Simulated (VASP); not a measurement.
These are PBE GGA, VASP's PBE PAW potentials (set 64) (plane waves; VASP) values and carry that method's errors.

Input for VASP

POSCAR:
```
HgTe
1.0
  0.0000000000   3.0283780719   3.0283780719
  3.0283780719   0.0000000000   3.0283780719
  3.0283780719   3.0283780719   0.0000000000
Hg Te
1 1
Cart
  0.0000000000   0.0000000000   0.0000000000
  1.5141890360   1.5141890360   1.5141890360
```

**KPOINTS**
```
Automatic mesh
0
Gamma
10 10 10
0 0 0
```

### INCAR
```
SYSTEM=HgTe
PREC=Accurate; ENCUT=480; LREAL=.False.
LASPH=.True.
EDIFF=1E-7; NELM=100; ALGO=Normal
LMAXMIX=6
ISMEAR=1; SIGMA=0.1
GGA=PE
IBRION=2; NSW=40; ISIF=3
EDIFFG=-0.01; PSTRESS=200
LWAVE=.False.; LCHARG=.False.
```

POTCAR, in this order: Hg Te (PBE.64 set). Program: vasp_std.

Output of the run:

OSZICAR:
```
       N       E                     dE             d eps       ncg     rms          rms(c)
DAV:   1     0.108718945383E+03    0.10872E+03   -0.82333E+03  1238   0.116E+03
DAV:   2     0.774492555501E+00   -0.10794E+03   -0.10315E+03  1342   0.273E+02
DAV:   3    -0.302422621252E+01   -0.37987E+01   -0.37844E+01  1492   0.532E+01
DAV:   4    -0.305850559923E+01   -0.34279E-01   -0.34275E-01  1626   0.473E+00
DAV:   5    -0.305870548867E+01   -0.19989E-03   -0.19989E-03  1487   0.279E-01    0.123E+01
DAV:   6    -0.281596400125E+01    0.24274E+00   -0.56352E-01  1417   0.121E+01    0.900E+00
DAV:   7    -0.280106767994E+01    0.14896E-01   -0.16986E-01  1405   0.360E+00    0.245E+00
DAV:   8    -0.279870584870E+01    0.23618E-02   -0.22346E-02  1272   0.216E+00    0.864E-01
DAV:   9    -0.279869320267E+01    0.12646E-04   -0.13053E-03  1362   0.408E-01    0.251E-01
DAV:  10    -0.279871747105E+01   -0.24268E-04   -0.12379E-04  1412   0.106E-01    0.591E-02
DAV:  11    -0.279873031840E+01   -0.12847E-04   -0.34630E-05  1307   0.623E-02    0.356E-02
DAV:  12    -0.279872874477E+01    0.15736E-05   -0.48416E-06  1442   0.289E-02    0.851E-03
DAV:  13    -0.279872892036E+01   -0.17559E-06   -0.19995E-06  1345   0.946E-03    0.130E-02
DAV:  14    -0.279872902032E+01   -0.99964E-07   -0.17015E-07  1025   0.380E-03
   1 F= 0.41352047E+01 E0= 0.41352064E+01  d E =0.413520E+01
```

**OUTCAR**
```
------------------------ aborting loop because EDIFF is reached ----------------------------------------
  FORCE on cell =-STRESS in cart. coord.  units (eV):
  Direction    XX          YY          ZZ          XY          YZ          ZX
  --------------------------------------------------------------------------------------
  Total        6.9467155      6.9467155      6.9467155     -0.0000000      0.0000000     -0.0000000
  in kB      200.3686740    200.3686740    200.3686740     -0.0000000      0.0000000     -0.0000000
  external PRESSURE =       0.3686740 kB  Pullay stress =     200.0000000 kB
  volume of cell :       55.55
      direct lattice vectors                 reciprocal lattice vectors
     0.000000000  3.028378072  3.028378072    -0.165104881  0.165104881  0.165104881
     3.028378072  0.000000000  3.028378072     0.165104881 -0.165104881  0.165104881
     3.028378072  3.028378072  0.000000000     0.165104881  0.165104881 -0.165104881
 POSITION                                       TOTAL-FORCE (eV/Angst)
 -----------------------------------------------------------------------------------
      0.00000      0.00000      0.00000        -0.000000     -0.000000     -0.000000
      1.51419      1.51419      1.51419         0.000000      0.000000      0.000000
 -----------------------------------------------------------------------------------
    total drift:                               -0.000000     -0.000000     -0.000000
  FREE ENERGIE OF THE ION-ELECTRON SYSTEM (eV)
  ---------------------------------------------------
  free  energy   TOTEN  =        -2.7987290203 eV

  energy  without entropy=       -2.7987240940  energy(sigma->0) =       -2.79872738
  enthalpy is  TOTEN    =         4.1352047233 eV   P V=        6.9339337436

 reached required accuracy - stopping structural energy minimisation
```
(Selected blocks of OUTCAR.)

File OUTCAR:
```
 val. band max:        5.4543542972   @ k =   0.0000   0.0000   0.0000

 cond. band min:       6.1488478538   @ k =   0.5000   0.0000   0.0000


 Fermi energy:         5.4676861008

 k-point     1 :       0.0000    0.0000    0.0000
  band No.  band energies     occupation
      1      -8.2034      2.00000
      2      -3.2876      2.00000
      3      -3.2876      2.00000
      4      -3.2876      2.00000
      5      -2.4893      2.00000
      6      -2.4893      2.00000
      7       5.2457      2.00738
      8       5.4544      1.22344
      9       5.4544      1.22344
     10       5.4544      1.22344
     11       9.2351      0.00000
     12       9.2351      0.00000
     13       9.2351      0.00000

 k-point     2 :       0.1000    0.0000    0.0000
  band No.  band energies     occupation
      1      -8.1313      2.00000
      2      -3.2754      2.00000
      3      -3.2665      2.00000
      4      -3.2665      2.00000
      5      -2.4926      2.00000
      6      -2.4926      2.00000
      7       3.9333      2.00000
      8       5.2712      2.01790
      9       5.2712      2.01790
     10       6.2595     -0.00000
     11       9.2477      0.00000
     12       9.4506      0.00000
     13       9.4506      0.00000

 k-point     3 :       0.2000    0.0000    0.0000
  band No.  band energies     occupation
      1      -7.9347      2.00000
      2      -3.2139      2.00000
      3      -3.2139      2.00000
      4      -3.2104      2.00000
      5      -2.4963      2.00000
      6      -2.4963      2.00000
      7       2.3223      2.00000
      8       4.8587      2.00000
      9       4.8587      2.00000
     10       6.4537     -0.00000
     11       9.8838      0.00000
     12       9.8838      0.00000
     13       9.9226      0.00000

 k-point     4 :       0.3000    0.0000    0.0000
  band No.  band energies     occupation
      1      -7.6751      2.00000
      2      -3.1566      2.00000
      3      -3.1566      2.00000
...
```

Unless said otherwise, spin-orbit coupling is left out, though it shifts the bands of the heavy elements here.

The compound is HgTe in the zinc blende structure. It was relaxed first under an external pressure of 20 GPa. At this pressure the structure is hypothetical: real HgTe leaves zinc blende for denser phases at much lower pressure, and the relaxation keeps the starting symmetry. The printed band edges don't enclose a gap: bands 8 to 10 meet at Γ and are partly filled there, so the gap is zero.
